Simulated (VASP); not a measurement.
These are PBEsol GGA, VASP's PBE PAW potentials (set 64) (plane waves; VASP) values and carry that method's errors. For the first row: Settings: 400 eV cut-off, 9×9×13 Γ-centred mesh, tetrahedra with Blöchl corrections, potentials Nb_sv Si.

```json
[
 {"system": "NbSi2 (relaxed from the AlB2 structure, space group P6/mmm)", "energy (eV/atom)": "-7.6600"},
 {"system": "Nb (bcc)", "energy (eV/atom)": "-10.9490"},
 {"system": "Si (diamond)", "energy (eV/atom)": "-5.7459"}
]
```

The references are the elements' solids at the same level; no temperature or zero-point terms are added.

### Question
What is the formation energy per atom of NbSi2 in this hypothetical P6/mmm structure (the real compound crystallises in the C40 structure)?

### Answer
The references average (1×(-10.9490) + 2×(-5.7459))/3 = -7.4803 eV, so the formation energy is -7.6600 − (-7.4803) = -0.180 eV/atom.
